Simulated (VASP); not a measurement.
A run of VASP 6.6.1 is set up as follows.

The input INCAR:

```
PREC = Accurate ; ENCUT = 520
EDIFF = 1E-7 ; ISMEAR = 0
SIGMA = 0.1 ; LREAL = F
LASPH = T ; NELM = 100
ALGO = Normal ; ISIF = 2
LWAVE = F ; LCHARG = F
GGA = PE ; NBANDS = 24
```

The input KPOINTS:

```
regular mesh
0
Gamma
  4 4 4
```

Contents of POSCAR:

```
CuRe3
1.0
    4.0236361700      0.0000000000      0.0000000000
    0.0000000000      4.0236361700      0.0000000000
    0.0000000000      0.0000000000      4.0236361700
Cu Re
1 3
Direct
    0.0000000000      0.0000000000      0.0000000000
    0.0000000000      0.5000000000      0.5000000000
    0.5000000000      0.0000000000      0.5000000000
    0.5000000000      0.5000000000      0.0000000000
```

Potentials or basis: VASP PAW PBE potentials, release 64 (Cu, Re).

Launch:

```bash
$ cat potpaw_PBE.64/Cu/POTCAR potpaw_PBE.64/Re/POTCAR > POTCAR
$ mpirun -np 1 vasp_std > vasp.out
```

Question: Predict the band gap on the k mesh.

Answer: None (metal or under the smearing width).

Question: What does it give for the pressure?

Answer: -31.9 GPa.

Caveat: the k mesh is coarse (spacing up to 0.39 Å⁻¹), so the values aren't converged; the pressure on the cell as given is tens of GPa. Spin-orbit coupling is left out, which matters for the levels of Re.

Timing: the PBE single point behind this (4 atoms in its input) took 24 s of wall time on one MPI rank of Intel Xeon Platinum 8259CL (Skylake/Cascade Lake). The host was shared with other jobs, which can slow a run.
